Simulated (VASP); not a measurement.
Energy against volume of EuO (rock salt). All values below come from PBEsol GGA, VASP's PBE PAW potentials (set 64) (plane waves; VASP 6.6.1). Settings: 520 eV cut-off, 9×9×9 Γ-centred mesh, Gaussian smearing of 0.050 eV, potentials Eu_2 O.

The 4f electrons are frozen in the core of the lanthanide potential, so 4f levels, which can set the real gap, and their magnetism are missing.

```
V (Å³/atom)  E (eV/atom)
-----------  -----------
13.805          -7.00249
14.245          -7.02092
14.686          -7.02682
15.127          -7.02217
```

**Question.** Fit these four points and predict the energy of the run at 15.567 Å³/atom.

**Answer.** A cubic in V^(−2/3), the third-order Birch-Murnaghan form, passes through the four points with V0 = 14.70 Å³/atom and B0 = 127 GPa, and gives -7.0087 eV/atom there. The run gave -7.0086 eV/atom, +0.1 meV/atom from the fit; all five points give B0 = 127 GPa.

The compound is EuO in the rock salt structure. It was relaxed first, which changed the volume by -13 %.
